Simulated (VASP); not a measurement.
Crystal: TbO.

```
Tb O
1.0
     2.78384    0.00000    0.00000
     0.00000    2.78384    0.00000
     0.00000    0.00000    2.78384
Tb O
1 1
Direct
  0.00000 0.00000 0.00000
  0.50000 0.50000 0.50000
```

The cell comes from a database or a generator and needn't be the stable form of this composition.

Base run:

```yaml
Program: VASP 6.6.1
Functional: r2SCAN
Potentials_or_basis: VASP PAW PBE potentials, release 64 (Tb, O)
Cutoff: 520 eV
k_mesh: 7 × 7 × 7
Occupations: gaussian, width 0.05 eV
Spin: no spin polarisation
Hubbard_terms: Tb f U = 3 eV
```

Its results: band gap on the k mesh none (metal or under the smearing width); pressure 38.5 GPa.

Problem. The run is repeated on the same cell with these changes: spin from no spin polarisation to collinear spin, random start; hubbard terms from Tb f U = 3 eV to none. What comes out?

Solution. Band gap on the k mesh none (metal or under the smearing width); pressure 42.5 GPa; net moment 6.20 μB per cell; site moments Tb +5.93; O +0.01 μB.

Several settings changed at once, so the effect can't be laid on one alone.

Caveats: the pressure on the cell as given is tens of GPa; the PAW data sets were made with another functional, which shifts forces and pressure a little; an odd number of electrons without spin polarisation forces a metal (some runs); a magnetic or distorted state may lie lower (some runs); U without spin polarisation on a metal has little footing (some runs); the magnetic or orbital state may not be the lowest (some runs); spin-orbit coupling is left out, which moves the levels of the heavy elements (some runs).

Wall time of the runs with 2 atoms in the input: r2SCAN single point, 60 s; r2SCAN+U single point, 72 s. They ran on one MPI rank of Intel Xeon 6975P-C (Granite Rapids). Launch command: `mpirun -np 1 vasp_std > vasp.out`. This isn't a like-for-like benchmark. The hosts were shared with other jobs, which can slow a run.
